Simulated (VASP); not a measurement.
Level of theory: LDA (Ceperley-Alder, Perdew-Zunger), VASP's LDA PAW potentials (set 64) (plane waves; VASP).

VASP ran on this input.

KPOINTS:
```
Automatic mesh
0
Gamma
5 5 5
0 0 0
```

INCAR:
```
! general
SYSTEM =BaTiO3
PREC   =Accurate
ENCUT  =520   ! plane-wave cut-off (eV)
LREAL  =.FALSE.   ! projection in real space or not
LASPH  =.TRUE.   ! aspherical one-centre terms

! electronic loop
EDIFF  =1E-6   ! SCF stop (eV)
NELM   =100
ALGO   =Normal
LMAXMIX=4

! smearing
ISMEAR =0
SIGMA  =0.05   ! width (eV)

! ions
IBRION =2   ! conjugate gradients
NSW    =60   ! most ionic steps
ISIF   =3   ! ions, shape and volume
EDIFFG =-0.02   ! ionic stop

! output
LWAVE  =.FALSE.
LCHARG =.FALSE.
```

File POSCAR:
```
BaTiO3
1
    3.9395049782     0.0000000000     0.0000000000
    0.0000000000     3.9395049782     0.0000000000
    0.0000000000    -0.0000000000     4.0034756799
Ba Ti O
1 1 3
Direct
  0.0000000000   0.0000000000   0.0002870566
  0.5000000000   0.5000000000   0.5147173071
  0.5000000000   0.5000000000   0.9771356023
  0.0000000000   0.5000000000   0.4859300169
  0.5000000000   0.0000000000   0.4859300169
```

POTCAR, in this order: Ba_sv Ti_sv O (LDA.64 set). Program: vasp_std.

Problem. Estimate the energy per atom (σ→0), volume per atom.

Solution. 
```json
{
 "energy per atom (σ→0)": "-8832 meV/atom",
 "volume_per_atom": "12.44 Å³/atom"
}
```

OSZICAR:
```
...
       N       E                     dE             d eps       ncg     rms          rms(c)
DAV:   1    -0.441620396706E+02   -0.99699E-04   -0.34800E-02   968   0.218E+00    0.145E-01
DAV:   2    -0.441620242515E+02    0.15419E-04   -0.27281E-03   976   0.396E-01    0.662E-02
DAV:   3    -0.441619850407E+02    0.39211E-04   -0.31800E-04  1320   0.144E-01    0.112E-02
DAV:   4    -0.441619876904E+02   -0.26498E-05   -0.31820E-05  1168   0.421E-02    0.920E-03
DAV:   5    -0.441619903136E+02   -0.26231E-05   -0.69350E-06  1224   0.142E-02    0.722E-03
DAV:   6    -0.441619911598E+02   -0.84629E-06   -0.15647E-06   680   0.963E-03
   2 F= -.44161991E+02 E0= -.44161991E+02  d E =-.513425E-04
```

The compound is BaTiO3 in the tetragonal perovskite structure. This run relaxes it. Symmetry was kept, so distortions that lower it aren't found. The start is the result of an earlier pass.
